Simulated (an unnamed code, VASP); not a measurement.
## Ga7P7H18 (GaP wire along [111], 14 atoms a period, H-terminated): VASP beside the unnamed code

Wanted: the spread between two codes on one cell, functional and k mesh. Of the first pair: The structure shown is the start of the unnamed-code relaxation below; VASP solves that cell, so the two are compared at the walk's first step.

Main program and level: unnamed code; plane waves, with VASP 6.6.1 beside it; PBE.

## Step 1: The structure

The cell holds 32 atoms: 7 Ga, 7 P and 18 H. Cell: a = 13.276 Å, b = 14.137 Å, c = 9.544 Å, α = 90.0°, β = 90.0°, γ = 90.0°. Vacuum lies along a and b. The structure's axis is c.

## Step 2: unnamed code: relaxation, PBE

The unnamed code runs on its PAW soft_1 files.

The two programs are compared at the cell with which this relaxation starts, whose forces are those of its first step.

Contents of input.yaml:

```yaml
crystal:
  lattice:
    - [13.276, 0.0, 0.0]
    - [0.0, 14.137, 0.0]
    - [0.0, 0.0, 9.5435999497]
  atoms:
    - { symbol: Ga, position: [0.353273923, 0.425434132, 0.0] }
    - { symbol: Ga, position: [0.50001083, 0.664110805, 0.0] }
    - { symbol: P, position: [0.353273923, 0.425434132, 0.25] }
    - { symbol: P, position: [0.50001083, 0.664110805, 0.25] }
    - { symbol: P, position: [0.646747737, 0.425434132, 0.25] }
    - { symbol: H, position: [0.256101235, 0.637237713, 0.278148008] }
    - { symbol: H, position: [0.50001083, 0.240503643, 0.278148008] }
    - { symbol: H, position: [0.743920425, 0.637237713, 0.278148008] }
    - { symbol: H, position: [0.26532649, 0.377750149, 0.299946212] }
    - { symbol: H, position: [0.50001083, 0.75947877, 0.299946212] }
    - { symbol: H, position: [0.73469517, 0.377750149, 0.299946212] }
    - { symbol: Ga, position: [0.353273923, 0.584551914, 0.333333333] }
    - { symbol: Ga, position: [0.50001083, 0.345875241, 0.333333333] }
    - { symbol: Ga, position: [0.646747737, 0.584551914, 0.333333333] }
    - { symbol: P, position: [0.353273923, 0.584551914, 0.583333333] }
    - { symbol: P, position: [0.50001083, 0.345875241, 0.583333333] }
    - { symbol: P, position: [0.646747737, 0.584551914, 0.583333333] }
    - { symbol: H, position: [0.26532649, 0.536867931, 0.633279545] }
    - { symbol: H, position: [0.353273923, 0.679919879, 0.633279545] }
    - { symbol: H, position: [0.412063398, 0.298191258, 0.633279545] }
    - { symbol: H, position: [0.587958262, 0.298191258, 0.633279545] }
    - { symbol: H, position: [0.646747737, 0.679919879, 0.633279545] }
    - { symbol: H, position: [0.73469517, 0.536867931, 0.633279545] }
    - { symbol: Ga, position: [0.50001083, 0.504993023, 0.666666667] }
    - { symbol: P, position: [0.50001083, 0.504993023, 0.916666667] }
    - { symbol: H, position: [0.256101235, 0.478119931, 0.944814675] }
    - { symbol: H, position: [0.353273923, 0.320062534, 0.944814675] }
    - { symbol: H, position: [0.402838143, 0.716796604, 0.944814675] }
    - { symbol: H, position: [0.597183517, 0.716796604, 0.944814675] }
    - { symbol: H, position: [0.646747737, 0.320062534, 0.944814675] }
    - { symbol: H, position: [0.743920425, 0.478119931, 0.944814675] }
    - { symbol: Ga, position: [0.646747737, 0.425434132, 0.0] }
kpoints:
  mp_grid: { grid: [1, 1, 9] }
scf:
  occupations: { method: fermi_dirac, width: 0.05 }
hamiltonian:
  xc: pbe
  pseudopotentials: { kind: paw, paw: { folder: soft_1 } }
relax:
  cell: { fix: [a, b, alpha, beta, gamma] }
  max_steps: 45
  f_tol: 0.03
```

The run is started by

```bash
> dft run input.yaml --threads 4 --pin off --max-ram 16384MiB --backend cpu --events-out ev --progress --plain --runs-dir out
```

Numbers of over 12 decimals in the logs are rounded to 6 here.

What it wrote:

```text
Engine: dft, aarch64-unknown-linux-gnu
Pseudopotentials: kind: paw
Pseudopotential: Ga, paw, valence charge 13, recommended cutoff 420 eV (normal), soft_1/Ga.paw
Pseudopotential: P, paw, valence charge 5, recommended cutoff 420 eV (normal), soft_1/P.paw
Pseudopotential: H, paw, valence charge 1, recommended cutoff 420 eV (normal), soft_1/H.paw
Functional definition: PBE
  parameter kappa = 0.804
  parameter beta = 0.066725
  exchange = pbe_x(kappa = kappa, mu = beta*pi^2/3)
  correlation = pbe_c(beta = beta)
Crystal: 32 atoms, lattice volume = 1791.170 Å³
Basis set: ecut = 420 eV, 35037 PW (Γ), exchange–correlation on 180×192×128 points (8 copies of the dense FFT grid, shifted against one another)
Bands: 104, of which v1, the nominal top of the filled ones, is band 72 counted from 1 (71 counted from 0)
Symmetry: 2 space group operations
Space group: Pm (ITA 6), of the structure as read, at distance tolerance 1.2e-4 Å
k-points: 5 of 9 (time reversal used)
Non-local potential: Ga, projectors of the file, l = 0: 2, l = 1: 2, l = 2: 3, l = 3: 1
Non-local potential: P, projectors of the file, l = 0: 2, l = 1: 2, l = 2: 1
Non-local potential: H, projectors of the file, l = 0: 2, l = 1: 1
PAW form: soft (Blöchl's): semilocal exchange-correlation on the pseudo side does not see the compensation charge
PAW one-centre angular grid: Ga, 590 points (default); XC on 64 Gauss nodes
PAW one-centre angular grid: P, 110 points (default); XC on 64 Gauss nodes
PAW one-centre angular grid: H, 110 points (default); XC on 64 Gauss nodes
Initial density: superposition of atomic densities (neutral atoms: chi_scale 0, normalization atom)
Initial wavefunctions: pseudopotential atomic-orbital guess
Functional: x = pbe(κ = 0.804, μ = 0.219515), c = pbe(β = 0.066725)
SCF iter   1: F=—  HF=-32063.845407 eV  |F-HF|=—  |Δ(HF+E_count)|=         —  Δρ=3.39e-2  dr2=2.05e1  ethr=3.10e-3  ⟨swp⟩=9.0  Hψ=2925  notcnv=0  defer=25
preconditioner: auto → Resta (q_TF=auto, 1.792 Å⁻¹)  ε∞=1.6  [insulator: Δε(μ)=4.044 eV  Ē_g=13.972 eV  σ=0.050 eV  W_gap=1.00  n_scr=170 (ndim 8)  ℏωp=10.5 eV  f_vac=0.636  D(μ)=0.00/eV (n_scr^D=0)  ε∞_Penn≈1.6  vacuum switching on, ρ_ref=1.4e-2 e/Å³]
SCF iter   2: F=—  HF=-32057.987203 eV  |F-HF|=—  |Δ(HF+E_count)|=    5.86e0  Δρ=1.48e-2  dr2=3.41e0  ethr=3.10e-3  ⟨swp⟩=3.4  Hψ=1007  notcnv=0  defer=131
SCF iter   3: F=—  HF=-32057.211144 eV  |F-HF|=—  |Δ(HF+E_count)|=   7.76e-1  Δρ=3.70e-3  dr2=5.13e-1  ethr=2.37e-3  ⟨swp⟩=3.2  Hψ=1276  notcnv=0  defer=139
SCF iter   4: F=—  HF=-32057.036107 eV  |F-HF|=—  |Δ(HF+E_count)|=   1.75e-1  Δρ=1.36e-3  dr2=2.02e-2  ethr=3.56e-4  ⟨swp⟩=3.8  Hψ=796  notcnv=0  defer=139
SCF iter   5: F=—  HF=-32057.038337 eV  |F-HF|=—  |Δ(HF+E_count)|=   2.23e-3  Δρ=3.75e-4  dr2=2.10e-3  ethr=1.40e-5  ⟨swp⟩=2.0  Hψ=972  notcnv=0  defer=139
SCF iter   6: F=—  HF=-32057.038337 eV  |F-HF|=—  |Δ(HF+E_count)|=   8.62e-8  Δρ=1.29e-4  dr2=2.15e-4  ethr=1.46e-6  ⟨swp⟩=2.0  Hψ=741  notcnv=0  defer=139
SCF iter   7: F=—  HF=-32057.038462 eV  |F-HF|=—  |Δ(HF+E_count)|=   1.25e-4  Δρ=4.23e-5  dr2=3.76e-5  ethr=1.49e-7  ⟨swp⟩=2.0  Hψ=741  notcnv=0  defer=139
SCF iter   8: F=—  HF=-32057.038552 eV  |F-HF|=—  |Δ(HF+E_count)|=   8.98e-5  Δρ=1.39e-5  dr2=3.10e-6  ethr=2.61e-8  ⟨swp⟩=2.0  Hψ=641  notcnv=0  defer=139
SCF iter   9: F=—  HF=-32057.038554 eV  |F-HF|=—  |Δ(HF+E_count)|=   1.82e-6  Δρ=4.69e-6  dr2=5.13e-7  ethr=2.15e-9  ⟨swp⟩=2.0  Hψ=716  notcnv=0  defer=139
SCF iter  10: F=-32057.038554 eV  HF=-32057.038554 eV  |F-HF|=4.28e-9  |Δ(HF+E_count)|=   4.34e-7  Δρ=1.72e-6  dr2=8.26e-8  ethr=6.94e-11  ⟨swp⟩=6.0  Hψ=2007  notcnv=0
SCF 1 converged in 10 iterations: F = -32057.038554 eV  dr2 = 8.26e-8
  greatest PAW one-centre occupation: 0.994 electrons in one spin orbital (limit 2), on the Ga atom at site 23 (counted from 0), in its partial waves of l = 2
relax step   1: F+E_penalty+E_count = -32057.03855440 eV  Δ(F+E_penalty+E_count) = +0.000e0 eV  max|allowed force component| = 1.581e0 eV/Å  Δτ_max = 0.0000 Å  P = -0.158 GPa  Ω = 1791.170 Å³  fix = [a, b, alpha, beta, gamma]  reactions: a -0.253, b -0.256 GPa; alpha -0.002 GPa/rad  (10 SCF iters, dr2 threshold 1.00e-7 eV, accepted)
[...]
relax step   6: F+E_penalty+E_count = -32058.14021929 eV  Δ(F+E_penalty+E_count) = -1.671e-3 eV  max|allowed force component| = 1.023e-2 eV/Å  Δτ_max = 0.0175 Å  P = +0.006 GPa  Ω = 1786.828 Å³  energy of the carried Pulay correction = +5.194e-4 eV  fix = [a, b, alpha, beta, gamma]  reactions: a +0.010, b +0.006 GPa; alpha -0.001 GPa/rad  (5 SCF iters, dr2 threshold 4.91e-7 eV, accepted)
[...]
relax step   7: F+E_penalty+E_count = -32058.13966122 eV  Δ(F+E_penalty+E_count) = +5.581e-4 eV  max|allowed force component| = 1.020e-2 eV/Å  Δτ_max = 0.0000 Å  P = +0.006 GPa  Ω = 1786.828 Å³  fix = [a, b, alpha, beta, gamma]  reactions: a +0.010, b +0.006 GPa; alpha -0.001 GPa/rad  stress off target by 2.73e-3 GPa on what of the cell is left free  SCF on the basis re-selected at this cell (its energy is not comparable with the rows above)  (5 SCF iters)
basis re-selected at this cell: Δ(F+E_penalty+E_count) = +5.581e-4 eV, ΔP = +0.000 GPa vs the last step (what re-selecting the basis moved, of the pressure what is left beyond the Pulay correction that the steps carried, after the strain that the cell walked since its last selection, with what the two solves' SCF thresholds leave and, on support functions, any second-order correction that the steps lacked; it is no m [...]
SCF converged after 5 iterations
Free energy (F): -32058.139661 eV
Harris-Foulkes:  -32058.139661 eV  (|F-HF|=1.02e-10)
Internal energy: -32058.139661 eV  (E = F + TS)
E sigma→0 (E₀):  -32058.139661 eV
Fermi energy:    -2.061248 eV
--- Per-component energies (eV) ---
  E_band       = -1769.519855
  E_kinetic    = 1494.321122
  E_local      = -41777.690253  (includes V_loc(G=0)·N_el)
  E_nonlocal   = -411.912765
  E_hartree    = 21430.308918
  E_xc         = -1106.498521
  E_vxc        = -1014.960639  (∫ρ·V_xc dr)
  E_paw        = -17859.865839  (= ΣΔE_a)
  E_vpaw       = -2919.877944  (= ΣTr[D̂ρ^β])
  E_aug_tail   = -0.018745  (compensation charges beyond the density's cutoff)
  E_ewald      = 6173.216421
  E_smearing   = -0.000000  (= −TS)
  E_closure    = 0.000000  (closes the sum)
  Σ components = -32058.139661   (vs F -32058.139661, Δ=0.00e0)
--- Forces (eV/Å), atoms counted from 1 ---
  atom   1  Ga     0.00340336     0.00188226     0.00464815
  atom   2  Ga     0.00000000    -0.00385444     0.00475265
  atom   3  P     -0.00146422    -0.00075751    -0.01002046
  atom   4  P      0.00000000     0.00171216    -0.01020456
  atom   5  P      0.00146422    -0.00075751    -0.01002046
  atom   6  H      0.00088812    -0.00051122     0.00135885
  atom   7  H      0.00000000     0.00103407     0.00131151
  atom   8  H     -0.00088812    -0.00051122     0.00135885
  atom   9  H     -0.00333987    -0.00191895     0.00127952
  atom  10  H      0.00000000     0.00383631     0.00122527
  atom  11  H      0.00333987    -0.00191895     0.00127952
  atom  12  Ga    -0.00057302     0.00020116     0.00104554
  atom  13  Ga     0.00000000    -0.00057226     0.00081919
  atom  14  Ga     0.00057302     0.00020116     0.00104554
  atom  15  P      0.00586148    -0.00343956    -0.00256894
  atom  16  P      0.00000000     0.00713786    -0.00238186
  atom  17  P     -0.00586148    -0.00343956    -0.00256894
  atom  18  H     -0.00418163    -0.00291962     0.00148902
  atom  19  H      0.00064779     0.00507070     0.00155681
  atom  20  H     -0.00469987    -0.00213756     0.00152251
  atom  21  H      0.00469987    -0.00213756     0.00152251
  atom  22  H     -0.00064779     0.00507070     0.00155681
  atom  23  H      0.00418163    -0.00291962     0.00148902
  atom  24  Ga     0.00000000    -0.00013430     0.00597742
  atom  25  P      0.00000000     0.00010969    -0.00942290
  atom  26  H     -0.00399839     0.00058023     0.00116736
  atom  27  H     -0.00128422    -0.00378703     0.00126997
  atom  28  H     -0.00259392     0.00310278     0.00121301
  atom  29  H      0.00259392     0.00310278     0.00121301
  atom  30  H      0.00128422    -0.00378703     0.00126997
  atom  31  H      0.00399839     0.00058023     0.00116736
  atom  32  Ga    -0.00340336     0.00188226     0.00464815
  max |Σ_I F_I| component: 6.30e-7 eV/Å
--- Stress (GPa, compression-positive) ---
        0.010010       0.000000       0.000000
        0.000000       0.005690       0.000574
        0.000000       0.000574       0.002731
  P = ⅓ Tr σ = 0.0061 GPa (0.061 kbar)
--- Relaxed structure (6 steps of the walk, 6 accepted, 1 SCFs on fresh bases) ---
  F+E_penalty+E_count = -32058.13966122 eV   max|allowed force component| = 1.020e-2 eV/Å   (the final SCF, on the basis selected at the relaxed cell)
  cell:  # Å, volume = 1786.8278 Å³
    - [13.276, 0.0, 0.0]
    - [0.0, 14.137, 0]
    - [0.0, 0, 9.520466]
  atoms:
    - { symbol: Ga, position: [0.346529, 0.421718, -0.011413] }
    - { symbol: Ga, position: [0.50001083, 0.671423, -0.011425] }
    - { symbol: P, position: [0.359279, 0.428696, 0.243926] }
    - { symbol: P, position: [0.50001083, 0.657640, 0.243903] }
    - { symbol: P, position: [0.640742, 0.428696, 0.243926] }
    - { symbol: H, position: [0.249253, 0.640904, 0.285054] }
    - { symbol: H, position: [0.50001083, 0.233102, 0.285139] }
    - { symbol: H, position: [0.750768, 0.640904, 0.285054] }
    - { symbol: H, position: [0.273771, 0.382336, 0.302423] }
    - { symbol: H, position: [0.50001083, 0.750378, 0.302335] }
    - { symbol: H, position: [0.726250, 0.382336, 0.302423] }
    - { symbol: Ga, position: [0.348248, 0.587318, 0.322803] }
    - { symbol: Ga, position: [0.50001083, 0.340437, 0.322851] }
    - { symbol: Ga, position: [0.651773, 0.587318, 0.322803] }
    - { symbol: P, position: [0.361104, 0.580358, 0.578042] }
    - { symbol: P, position: [0.50001083, 0.354402, 0.578060] }
    - { symbol: P, position: [0.638917, 0.580358, 0.578042] }
    - { symbol: H, position: [0.272599, 0.540838, 0.637944] }
    - { symbol: H, position: [0.353298, 0.672116, 0.637884] }
    - { symbol: H, position: [0.419306, 0.302180, 0.637944] }
    - { symbol: H, position: [0.580716, 0.302180, 0.637944] }
    - { symbol: H, position: [0.646724, 0.672116, 0.637884] }
    - { symbol: H, position: [0.727423, 0.540838, 0.637944] }
    - { symbol: Ga, position: [0.50001083, 0.505051, 0.694510] }
    - { symbol: P, position: [0.50001083, 0.504953, 0.936098] }
    - { symbol: H, position: [0.253441, 0.483136, 0.944209] }
    - { symbol: H, position: [0.356693, 0.315264, 0.944347] }
    - { symbol: H, position: [0.396778, 0.716332, 0.944192] }
    - { symbol: H, position: [0.603244, 0.716332, 0.944192] }
    - { symbol: H, position: [0.643329, 0.315264, 0.944347] }
    - { symbol: H, position: [0.746581, 0.483136, 0.944209] }
    - { symbol: Ga, position: [0.653492, 0.421718, -0.011413] }
```

It took 2.9 min on 4 threads of Arm Neoverse V1, shared host; peak memory 3.5 GiB.

Reading the cycles: dr2 is the Hartree energy of the density residual (eV), the measure of convergence; HF is the Harris–Foulkes estimate of the energy, which meets the free energy F at convergence.

## Step 3: VASP: single point, PBE, start cell, pair 1

The same cell, functional, mesh and smearing now go to VASP, with its own data sets.

Lines of VASP's logs that name or quote its potential files are left out.

Contents of INCAR:

```
SYSTEM = Ga7P7H18
PREC = Accurate
ENCUT = 400
EDIFF = 1E-06
NELM = 120
ISMEAR = -1
SIGMA = 0.05
LREAL = Auto
ALGO = Normal
GGA = PE
NBANDS = 96
LORBIT = 11
LWAVE = .FALSE.
LCHARG = .FALSE.
ISIF = 2
LASPH = .TRUE.
GGA_COMPAT = .FALSE.
EFERMI = MIDGAP
KPAR = 4
```

Contents of POSCAR:

```
Ga7P7H18
1.0
   13.2760000000      0.0000000000      0.0000000000
    0.0000000000     14.1370000000      0.0000000000
    0.0000000000      0.0000000000      9.5436000000
Ga P H
7 7 18
Direct
    0.3532739530      0.4254341091      0.0000000000
    0.5000108466      0.6641107731      0.0000000000
    0.3532739530      0.5845518851      0.3333333333
    0.5000108466      0.3458752211      0.3333333333
    0.6467477403      0.5845518851      0.3333333333
    0.5000108466      0.5049929971      0.6666666667
    0.6467477403      0.4254341091      0.0000000000
    0.3532739530      0.4254341091      0.2500000000
    0.5000108466      0.6641107731      0.2500000000
    0.6467477403      0.4254341091      0.2500000000
    0.3532739530      0.5845518851      0.5833333333
    0.5000108466      0.3458752211      0.5833333333
    0.6467477403      0.5845518851      0.5833333333
    0.5000108466      0.5049929971      0.9166666667
    0.2561012353      0.6372377449      0.2781479735
    0.5000108466      0.2405036429      0.2781479735
    0.7439204580      0.6372377449      0.2781479735
    0.2653264538      0.3777501592      0.2999462467
    0.5000108466      0.7594787437      0.2999462467
    0.7346951642      0.3777501592      0.2999462467
    0.2653264538      0.5368679352      0.6332795800
    0.3532739530      0.6799198557      0.6332795800
    0.4120634227      0.2981912711      0.6332795800
    0.5879582706      0.2981912711      0.6332795800
    0.6467477403      0.6799198557      0.6332795800
    0.7346951642      0.5368679352      0.6332795800
    0.2561012353      0.4781198981      0.9448146402
    0.3532739530      0.3200625309      0.9448146402
    0.4028381290      0.7167966329      0.9448146402
    0.5971834890      0.7167966329      0.9448146402
    0.6467477403      0.3200625309      0.9448146402
    0.7439204580      0.4781198981      0.9448146402
```

Contents of KPOINTS:

```
Automatic mesh
0
Gamma
1 1 9
0 0 0
```

The projector-augmented-wave data sets are Ga_d, P and H (PBE family, release 64).

The run is started by

```bash
> mpirun -np 4 vasp_std
```

What it wrote:

```text
[banner, memory and clock lines left out]
running    4 mpi-ranks, on    1 nodes
[...]
LDA part: xc-table for (Slater+PW92), standard interpolation
 POSCAR, INCAR and KPOINTS ok, starting setup
[...]
entering main loop
       N       E                     dE             d eps       ncg     rms          rms(c)
DAV:   1     0.841981862080E+03    0.84198E+03   -0.49847E+04  1168   0.999E+02
DAV:   2    -0.101327582069E+02   -0.85211E+03   -0.82400E+03  1328   0.254E+02
DAV:   3    -0.118514862469E+03   -0.10838E+03   -0.10772E+03  1152   0.964E+01
DAV:   4    -0.126279151660E+03   -0.77643E+01   -0.77470E+01  1376   0.291E+01
[...]
DAV:  25    -0.119208839994E+03   -0.21301E-05   -0.18318E-07   840   0.289E-03    0.286E-04
DAV:  26    -0.119208841067E+03   -0.10738E-05   -0.12176E-07   752   0.178E-03    0.228E-04
DAV:  27    -0.119208841761E+03   -0.69351E-06   -0.70700E-08   776   0.220E-03
   1 F= -.11920884E+03 E0= -.11920884E+03  d E =-.897640E-13
```

From OUTCAR (step 3):

```text
  Total       -4.3470305     -4.3824829     -0.9807971      0.0000000      0.0186822      0.0000000
  in kB       -3.8883606     -3.9200723     -0.8773099      0.0000000      0.0167110      0.0000000
  external PRESSURE =      -2.8952476 kB  Pullay stress =       0.0000000 kB

 POSITION                                       TOTAL-FORCE (eV/Angst)
 -----------------------------------------------------------------------------------
      4.69007      6.01436      0.00000        -0.435366     -0.248029     -0.892559
      6.63814      9.38853      0.00000        -0.000000      0.501848     -0.890152
      4.69007      8.26381      3.18120        -0.740465      0.430945     -0.615360
      6.63814      4.88964      3.18120        -0.000000     -0.847333     -0.614508
      8.58622      8.26381      3.18120         0.740465      0.430945     -0.615360
      6.63814      7.13909      6.36240        -0.000000      0.002011      1.591515
      8.58622      6.01436      0.00000         0.435366     -0.248029     -0.892559
      4.69007      6.01436      2.38590         0.659349      0.378566      0.317204
      6.63814      9.38853      2.38590        -0.000000     -0.761306      0.317924
      8.58622      6.01436      2.38590        -0.659349      0.378566      0.317204
      4.69007      8.26381      5.56710         0.367012     -0.212245     -0.468474
      6.63814      4.88964      5.56710        -0.000000      0.424955     -0.469152
      8.58622      8.26381      5.56710        -0.367012     -0.212245     -0.468474
      6.63814      7.13909      8.74830        -0.000000     -0.001814      0.605626
[...]
-----------------------------------------------------------------------------------
    total drift:                                0.000094     -0.002997      0.001541

  FREE ENERGIE OF THE ION-ELECTRON SYSTEM (eV)
  ---------------------------------------------------
  free  energy   TOTEN  =      -119.2088417608 eV

  energy  without entropy=     -119.2088417608  energy(sigma->0) =     -119.20884176

[... 3 further parts left out ...]
[key lines of the parts left out:]
E-fermi :  -2.4873
```

## Step 4: Comparison

Known differences besides the potentials themselves: the cutoff is 420 eV in the unnamed code and 400 eV in VASP (PREC = Accurate, projectors in real space). Total energies have different zeros and are not compared.

Forces on 7 of the 32 atoms, those with the largest forces and the largest differences (eV/Å; atoms numbered as in POSCAR):

```
atom         unnamed x, y, z            VASP x, y, z
 Ga1  -0.422, -0.240, -0.873  -0.435, -0.248, -0.893
 Ga2    0.000, 0.489, -0.870    0.000, 0.502, -0.890
 Ga3   -0.725, 0.424, -0.601   -0.740, 0.431, -0.615
 Ga4   0.000, -0.833, -0.599   0.000, -0.847, -0.615
 Ga5    0.725, 0.424, -0.601    0.740, 0.431, -0.615
 Ga6     0.000, 0.002, 1.581     0.000, 0.002, 1.592
 Ga7   0.422, -0.240, -0.873   0.435, -0.248, -0.893
```

The forces differ by 10 meV/Å r.m.s., which is 2.6 % of the r.m.s. force of 0.393 eV/Å (both taken over all components).

## Step 5: unnamed code: relaxation, PBE

This run makes the geometry at which the two programs are then compared. The cell compared in this pair holds 1786.83 Å³, against 1791.17 Å³ for the pair before.

The structure compared here is the end of the unnamed-code relaxation.

This is the run of step 2 again, met here at its other cell.

(Continued in part 2 of 2.)

[Lines on the potential files, build, host, timing and source positions are cut from VASP's logs without a mark.]

[Logs are printed without paths, hosts, clocks, repeated set-up lines and the standing remarks that a program may print on its own settings, such as how far it seeks lower states.]

[Hosts, paths, dates, database ids (printed as entryN), source tags and the programs' standing remarks are cut or masked in the printed files.]

[VASP runs that did not converge can be left out without a line of their own.]
